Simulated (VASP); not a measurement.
CsClO2, 8 atoms in the cell. It takes space group Cmcm (No. 63, orthorhombic). The conventional cell has a = 6.768 Å, b = 6.844 Å, c = 8.574 Å, α = 90.00°, β = 90.00°, γ = 90.00°. Around Cs (site symmetry 2/m) lie 8 O at 3.18 to 3.43 Å. Cl (site symmetry m2m) is surrounded by 2 O at 1.58 Å. O (site symmetry m) is surrounded by 1 Cl at 1.58 Å. The cell comes from a database or a generator and needn't be the stable form of this composition.

| Property | Result |
| --- | --- |
| Program | VASP 6.6.1 |
| Task | single point |
| Functional | PBEsol |
| Potentials or basis | VASP PAW PBE potentials, release 54 (Cs_sv, Cl, O) |
| Cutoff | 520 eV |
| k mesh | 6 × 6 × 3 |
| Occupations | gaussian, width 0.1 eV |
| Spin | no spin polarisation |
| Further INCAR settings | ALGO = Normal; EDIFF = 1e-06; NBANDS = 38 |

Potentials or basis: VASP PAW PBE potentials, release 54 (Cs_sv, Cl, O).

The run is started by

```console
$ cat potpaw_PBE.54/Cs_sv/POTCAR potpaw_PBE.54/Cl/POTCAR potpaw_PBE.54/O/POTCAR > POTCAR
$ mpirun -np 1 vasp_std > vasp.out
```

Hardware: 1 thread of Intel(R) Xeon(R) Platinum 8488C (Sapphire Rapids) (shared host).

Question: Estimate the wall time of this run.

Answer: Run time: 100 s on 1 thread of Intel(R) Xeon(R) Platinum 8488C (Sapphire Rapids), on a shared host, peak memory 0.36 GiB. Counts: scf iterations 15, k points 26.
